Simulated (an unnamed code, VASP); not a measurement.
# One calculation of ZrB, two programs

```
CELL_PARAMETERS angstrom
0.00000 2.37060 2.37060
2.37060 0.00000 2.37060
2.37060 2.37060 0.00000
ATOMIC_POSITIONS crystal
Zr 0.00000 0.00000 0.00000
B 0.50000 0.50000 0.50000
```

Change from the starting cell: volume scaled by 1.06.

Alike in both runs: task single point; functional PBEsol; k mesh 10 × 10 × 10; occupations fermi-dirac, width 0.05 eV; no spin polarisation.

|  | VASP | unnamed code |
| --- | --- | --- |
| version | VASP 6.6.1 | unnamed code |
| potentials or method | VASP PAW PBE potentials, release 64 (Zr_sv, B) | unnamed-code PAW |
| plane-wave cutoff (eV) | 520 | 420 |
| valence electrons in the cell | 15 | 15 |

VASP gave:

```
gap on the k mesh at the Fermi level (eV) : none
pressure (GPa)                            : 15.0
```

What did the unnamed code give for the same quantities?

gap on the k mesh at the Fermi level (eV): none; pressure (GPa): 14.7.

A gap of «none» marks a metal or a gap that the smearing closes. The functional is the same, so the differences come from potentials, cutoffs and numerics.

Caveats: the PAW data sets were made with another functional, which shifts forces and pressure a little (VASP); the PAW data sets come from PBE, with cores solved anew for the run's functional, which leaves a small shift of forces and pressure (unnamed code).

Time and hardware:

|  | VASP | unnamed code |
| --- | --- | --- |
| wall time | not given | 1.7 s |
| run on | 1 core | 1 thread |
| processor | AMD EPYC 7R43 (Zen 3) | Intel Xeon at 2.3 GHz |
| launch command | `mpirun -np 1 vasp_std > vasp.out` | `dft run input.yaml --threads 1 --pin off --max-ram 3584MiB --backend cpu --events-out ev --progress --plain --runs-dir out` |

Each run was timed once on a shared host, so it is rough. A time includes anything else that the run computed. The unnamed code was a development build. These times show the scale of the cost.
